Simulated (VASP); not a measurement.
SrBe2Cl6, 9 atoms in the cell. It takes space group Fm-3m (No. 225, cubic). The conventional cell has a = 9.864 Å, b = 9.864 Å, c = 9.864 Å, α = 90.00°, β = 90.00°, γ = 90.00°. Sr (site symmetry m-3m) is surrounded by 6 Cl at 2.70 Å. Be (site symmetry -43m) has 12 Cl at 3.50 Å as nearest neighbours. Cl (site symmetry 4mm) is surrounded by 1 Sr at 2.70 Å. The cell was built by a generator and needn't be a form met in nature. The cell isn't the ideal one: species swapped into the Cs2TeCl6 type (Fm-3m, No. 225).

* Program: VASP 6.6.1
* Task: single point
* Functional: PBE
* Potentials or basis: VASP PAW PBE potentials, release 64 (Sr_sv, Be, Cl)
* Cutoff: 520 eV
* k mesh: 8 × 8 × 8
* Occupations: gaussian, width 0.1 eV
* Spin: no spin polarisation
* Dipole correction: no
* Further INCAR settings: ALGO = Fast; EDIFF = 1e-06; NBANDS = 38

Potentials or basis: VASP PAW PBE potentials, release 64 (Sr_sv, Be, Cl).

Run with:

```bash
$ cat potpaw_PBE.64/Sr_sv/POTCAR potpaw_PBE.64/Be/POTCAR potpaw_PBE.64/Cl/POTCAR > POTCAR
$ mpirun -np 1 vasp_std > vasp.out
```

Hardware: 1 thread of Intel(R) Xeon(R) Platinum 8259CL CPU @ 2.50GHz (Skylake/Cascade Lake), with other jobs on the host.

Task: Estimate the wall time of this run.

Result: Run time: 9.7 min on 1 thread of Intel(R) Xeon(R) Platinum 8259CL CPU @ 2.50GHz (Skylake/Cascade Lake), with other jobs on the host, peak memory 0.54 GiB. Counts: scf iterations 19, k points 29.
